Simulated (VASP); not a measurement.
A convergence study with VASP on Te (atoms displaced from the space group 152 structure): a few settings are varied, all else stays as given below, so the limit is that of these other settings. The cell's lengths are 1 % over those of the tabulated start and one atom is moved, so it is off equilibrium.

```
CELL_PARAMETERS angstrom
      2.25230    -3.90110     0.00000
      2.25230     3.90110     0.00000
      0.00000     0.00000     5.98930
ATOMIC_POSITIONS crystal
  Te 0.00000 0.26300 0.66667
  Te 0.73700 0.73700 0.00000
  Te 0.27645 0.01345 0.33333
```

Method: PBE GGA, VASP's PBE PAW potentials (set 64) (plane waves; VASP). The last row used: LREAL = Auto, 600 eV cut-off, 4×4×3 Γ-centred mesh, Gaussian smearing of 0.050 eV, potentials Te.

```json
[
 {"setting": "ENCUT = 300, LREAL = .FALSE., PREC = Normal", "E (eV/atom)": "-3.1319", "pressure (GPa)": "0.37", "largest force (eV/Å)": "0.169", "plane waves": "1259"},
 {"setting": "ENCUT = 400, LREAL = .FALSE., PREC = Normal", "E (eV/atom)": "-3.1319", "pressure (GPa)": "0.37", "largest force (eV/Å)": "0.169", "plane waves": "1934"},
 {"setting": "ENCUT = 500, LREAL = .FALSE., PREC = Normal", "E (eV/atom)": "-3.1320", "pressure (GPa)": "0.38", "largest force (eV/Å)": "0.169", "plane waves": "2692"},
 {"setting": "ENCUT = 600, LREAL = .FALSE., PREC = Normal", "E (eV/atom)": "-3.1320", "pressure (GPa)": "0.37", "largest force (eV/Å)": "0.169", "plane waves": "3518"},
 {"setting": "ENCUT = 500, LREAL = .FALSE., PREC = Accurate", "E (eV/atom)": "-3.1320", "pressure (GPa)": "0.38", "largest force (eV/Å)": "0.169", "plane waves": "2692"},
 {"setting": "ENCUT = 600, LREAL = .FALSE., PREC = Accurate", "E (eV/atom)": "-3.1320", "pressure (GPa)": "0.37", "largest force (eV/Å)": "0.169", "plane waves": "3518"},
 {"setting": "ENCUT = 300, LREAL = Auto, PREC = Normal", "E (eV/atom)": "-3.1316", "pressure (GPa)": "0.36", "largest force (eV/Å)": "0.169", "plane waves": "1259"},
 {"setting": "ENCUT = 400, LREAL = Auto, PREC = Normal", "E (eV/atom)": "-3.1321", "pressure (GPa)": "0.38", "largest force (eV/Å)": "0.172", "plane waves": "1934"},
 {"setting": "ENCUT = 500, LREAL = Auto, PREC = Normal", "E (eV/atom)": "-3.1338", "pressure (GPa)": "0.34", "largest force (eV/Å)": "0.182", "plane waves": "2692"},
 {"setting": "ENCUT = 600, LREAL = Auto, PREC = Normal", "E (eV/atom)": "-3.1329", "pressure (GPa)": "0.35", "largest force (eV/Å)": "0.178", "plane waves": "3518"},
 {"setting": "ENCUT = 300, LREAL = Auto, PREC = Accurate", "E (eV/atom)": "-3.1325", "pressure (GPa)": "0.36", "largest force (eV/Å)": "0.169", "plane waves": "1259"},
 {"setting": "ENCUT = 400, LREAL = Auto, PREC = Accurate", "E (eV/atom)": "-3.1323", "pressure (GPa)": "0.36", "largest force (eV/Å)": "0.173", "plane waves": "1934"},
 {"setting": "ENCUT = 500, LREAL = Auto, PREC = Accurate", "E (eV/atom)": "-3.1330", "pressure (GPa)": "0.38", "largest force (eV/Å)": "0.170", "plane waves": "2692"},
 {"setting": "ENCUT = 600, LREAL = Auto, PREC = Accurate", "E (eV/atom)": "-3.1328", "pressure (GPa)": "0.35", "largest force (eV/Å)": "0.177", "plane waves": "3518"}
]
```

Left out are rungs that failed or repeat a setting and relaxations that didn't move; long series are thinned to 24 rows.

The compound is Te in the trig structure. The cell was not relaxed at this level, it is distorted from the ideal structure.
